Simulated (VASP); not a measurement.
These are LDA (Ceperley-Alder, Perdew-Zunger), VASP's LDA PAW potentials (set 64) (plane waves; VASP) values and carry that method's errors.

The input files of a VASP run:

### KPOINTS
```
Automatic mesh
0
Gamma
12 12 10
0 0 0
```

### POSCAR
```
MoP
1
    3.1919905217     0.0000000000    -0.0000000000
   -1.5959952608     2.7643445585     0.0000000000
   -0.0000000000     0.0000000000     3.1580193489
Mo P
1 1
Direct
  0.0000000000   0.0000000000   0.0000000000
  0.3333330000   0.6666670000   0.5000000000
```

### INCAR
```
SYSTEM=MoP
PREC=Accurate; ENCUT=400; LREAL=F
LASPH=T
EDIFF=1E-6; NELM=100; ALGO=Normal
LMAXMIX=4
ISMEAR=1; SIGMA=0.1
IBRION=2; NSW=60; ISIF=3
EDIFFG=-0.01
LWAVE=F; LCHARG=F
```

POTCAR, in this order: Mo_sv P (LDA.64 set). Program: vasp_std.

Question: What does the run give for the energy per atom (σ→0), band gap (on the k-mesh)?

Answer: 
- energy per atom (σ→0): -9.858 eV/atom
- band gap (on the k-mesh): none (metal, semimetal or under 0.01 eV)

File OSZICAR:
```
...
DAV:   6    -0.197812162928E+02    0.94600E+00   -0.47135E+00  3439   0.206E+01    0.556E+00
DAV:   7    -0.197329651330E+02    0.48251E-01   -0.24030E-01  3079   0.488E+00    0.446E+00
DAV:   8    -0.197170095769E+02    0.15956E-01   -0.37922E-02  3384   0.165E+00    0.482E-01
DAV:   9    -0.197168224696E+02    0.18711E-03   -0.92289E-04  3259   0.291E-01    0.199E-01
DAV:  10    -0.197167874008E+02    0.35069E-04   -0.19233E-04  3524   0.154E-01    0.247E-02
DAV:  11    -0.197167850380E+02    0.23628E-05   -0.12230E-05  3269   0.396E-02    0.123E-02
DAV:  12    -0.197167850528E+02   -0.14830E-07   -0.39812E-07  1627   0.560E-03
   1 F= -.19716785E+02 E0= -.19716730E+02  d E =-.197168E+02
```

The structure comes from a computed database's MoP entry (P-6m2); how it stands against other phases isn't given here. It was relaxed first. The start is the result of an earlier pass. The electron count is odd and the run is not spin-polarised, which forces a metal.
